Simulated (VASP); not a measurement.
Computed with r2SCAN meta-GGA, VASP's PBE PAW potentials (set 64) (plane waves; VASP).

Input for VASP

### INCAR
```
! general
SYSTEM  = Cu3N
PREC    = Accurate
ENCUT   = 520
LREAL   = .False.   ! projection in real space or not
LASPH   = .True.

! electronic loop
EDIFF   = 1E-6   ! SCF stop (eV)
NELM    = 100   ! most electronic steps
ALGO    = Normal
LMAXMIX = 4   ! l cut-off of mixed one-centre charges
LMIXTAU = .True.

! smearing
ISMEAR  = 0   ! Gaussian
SIGMA   = 0.05   ! width (eV)

! functional
METAGGA = R2SCAN

! ions
IBRION  = 2   ! conjugate gradients
NSW     = 60
ISIF    = 3   ! ions, shape and volume
EDIFFG  = -0.02   ! ionic stop

! output
LWAVE   = .False.
LCHARG  = .False.
```

File POSCAR:
```
Cu3N
1
    3.7935528356     0.0000000000    -0.0000000000
    0.0000000000     3.7935528356    -0.0000000000
    0.0000000000     0.0000000000     3.7935528356
Cu N
3 1
Direct
  0.0000000000   0.0000000000   0.5000000000
  0.5000000000   0.0000000000   0.0000000000
  0.0000000000   0.5000000000   0.0000000000
  0.0000000000   0.0000000000   0.0000000000
```

**KPOINTS**
```
Automatic mesh
0
Gamma
5 5 5
0 0 0
```

POTCAR, in this order: Cu N (PBE.64 set). Program: vasp_std.

Task: Predict the energy per atom (σ→0).

Result: 
```yaml
energy per atom (σ→0): -10.183 eV/atom
```

OSZICAR:
```
...
DAV:  11    -0.407278459432E+02   -0.19489E-01   -0.82520E-03   614   0.923E-01    0.215E-01
DAV:  12    -0.407337170355E+02   -0.58711E-02   -0.11045E-02   558   0.168E+00    0.875E-02
DAV:  13    -0.407335378083E+02    0.17923E-03   -0.19458E-03   661   0.619E-01    0.398E-02
DAV:  14    -0.407337619245E+02   -0.22412E-03   -0.31092E-04   597   0.178E-01    0.127E-02
DAV:  15    -0.407337542206E+02    0.77038E-05   -0.26025E-05   559   0.475E-02    0.583E-03
DAV:  16    -0.407337629444E+02   -0.87237E-05   -0.12157E-05   557   0.517E-02    0.338E-03
DAV:  17    -0.407337628901E+02    0.54307E-07   -0.63758E-07   335   0.994E-03
   1 F= -.40733763E+02 E0= -.40733763E+02  d E =-.407338E+02
```

The structure comes from a computed database's Cu3N entry (Pm-3m); how it stands against other phases isn't given here. It was relaxed first. The start is the result of an earlier pass.
